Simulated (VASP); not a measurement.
Method: PBEsol GGA, VASP's PBE PAW potentials (set 64) (plane waves; VASP).

Input for VASP

### POSCAR
```
InPS4
9.079410
 -0.3153938417   0.3153938417   0.5000000000
  0.3153938417  -0.3153938417   0.5000000000
  0.3153938417   0.3153938417  -0.5000000000
In P S
1 1 4
direct
  0.0000000000   0.0000000000   0.0000000000
  0.7500000000   0.2500000000   0.5000000000
  0.1013300000   0.5636400000   0.9268900000
  0.4363600000   0.3632500000   0.5376900000
  0.6367500000   0.1744400000   0.0731100000
  0.8255600000   0.8986700000   0.4623100000
```

INCAR:
```
SYSTEM  =  InPS4
PREC  =  Accurate; ENCUT  =  300; LREAL  =  .False.
LASPH  =  .True.
EDIFF  =  1E-6; NELM  =  100; ALGO  =  Normal
LMAXMIX  =  4
ISMEAR  =  -1; SIGMA  =  0.05
GGA  =  PS
ISIF  =  2
LWAVE  =  .False.; LCHARG  =  .False.
```

**KPOINTS**
```
Automatic mesh
0
Gamma
6 6 6
0 0 0
```

POTCAR, in this order: In_d P S (PBE.64 set). Program: vasp_std.

Output of the run:

File OSZICAR:
```
       N       E                     dE             d eps       ncg     rms          rms(c)
DAV:   1     0.272322273905E+03    0.27232E+03   -0.13674E+04  1824   0.106E+03
DAV:   2    -0.262258883118E+01   -0.27494E+03   -0.26958E+03  2198   0.293E+02
DAV:   3    -0.286195521822E+02   -0.25997E+02   -0.25880E+02  2311   0.102E+02
DAV:   4    -0.294587474847E+02   -0.83920E+00   -0.83738E+00  2448   0.218E+01
DAV:   5    -0.294946705666E+02   -0.35923E-01   -0.35913E-01  2773   0.367E+00    0.179E+01
DAV:   6    -0.286188712904E+02    0.87580E+00   -0.17936E+00  2767   0.243E+01    0.111E+01
DAV:   7    -0.285495249316E+02    0.69346E-01   -0.10149E+00  2982   0.939E+00    0.252E+00
DAV:   8    -0.285346003459E+02    0.14925E-01   -0.16083E-01  2775   0.477E+00    0.177E+00
DAV:   9    -0.285360192780E+02   -0.14189E-02   -0.11636E-02  2560   0.114E+00    0.737E-01
DAV:  10    -0.285353858089E+02    0.63347E-03   -0.14496E-03  2942   0.454E-01    0.281E-01
DAV:  11    -0.285354509947E+02   -0.65186E-04   -0.30062E-04  2648   0.132E-01    0.292E-02
DAV:  12    -0.285354497322E+02    0.12624E-05   -0.50135E-05  2904   0.545E-02    0.304E-02
DAV:  13    -0.285354525202E+02   -0.27880E-05   -0.45395E-06  2352   0.158E-02    0.161E-02
DAV:  14    -0.285354531997E+02   -0.67950E-06   -0.20504E-06  1816   0.158E-02
   1 F= -.28535453E+02 E0= -.28535453E+02  d E =-.878517E-10
```

### OUTCAR
```
------------------------ aborting loop because EDIFF is reached ----------------------------------------
  FORCE on cell =-STRESS in cart. coord.  units (eV):
  Direction    XX          YY          ZZ          XY          YZ          ZX
  --------------------------------------------------------------------------------------
  Total       -0.4739305     -0.4739305     -0.7996650     -0.0000002      0.0000000      0.0000000
  in kB       -5.0993628     -5.0993628     -8.6041772     -0.0000024      0.0000000      0.0000000
  external PRESSURE =      -6.2676343 kB  Pullay stress =       0.0000000 kB
  volume of cell :      148.91
      direct lattice vectors                 reciprocal lattice vectors
    -2.863590000  2.863590000  4.539705000     0.000000000  0.174606002  0.110139315
     2.863590000 -2.863590000  4.539705000     0.174606002  0.000000000  0.110139315
     2.863590000  2.863590000 -4.539705000     0.174606002  0.174606002  0.000000000
 POSITION                                       TOTAL-FORCE (eV/Angst)
 -----------------------------------------------------------------------------------
      0.00000      0.00000      0.00000         0.000000     -0.000000      0.000000
      0.00000      2.86359      2.26985        -0.000000      0.000000      0.000000
      3.97810      1.33037     -1.18904         0.082300      0.124253      0.072362
      1.33037      1.74908      1.18904         0.124253     -0.082300     -0.072362
     -1.11451      1.53322      3.35067        -0.082300     -0.124253      0.072362
      1.53322      1.11451      5.72874        -0.124253      0.082300     -0.072362
 -----------------------------------------------------------------------------------
    total drift:                                0.000003      0.000002      0.000002
  FREE ENERGIE OF THE ION-ELECTRON SYSTEM (eV)
  ---------------------------------------------------
  free  energy   TOTEN  =       -28.5354531997 eV

  energy  without entropy=      -28.5354531997  energy(sigma->0) =      -28.53545320
```
(Selected blocks of OUTCAR.)

At this cut-off the stress carries a Pulay error, which pulls relaxed volumes low.

The structure comes from a computed database's InPS4 entry (I-4); how it stands against other phases isn't given here. The cell was not relaxed at this level.
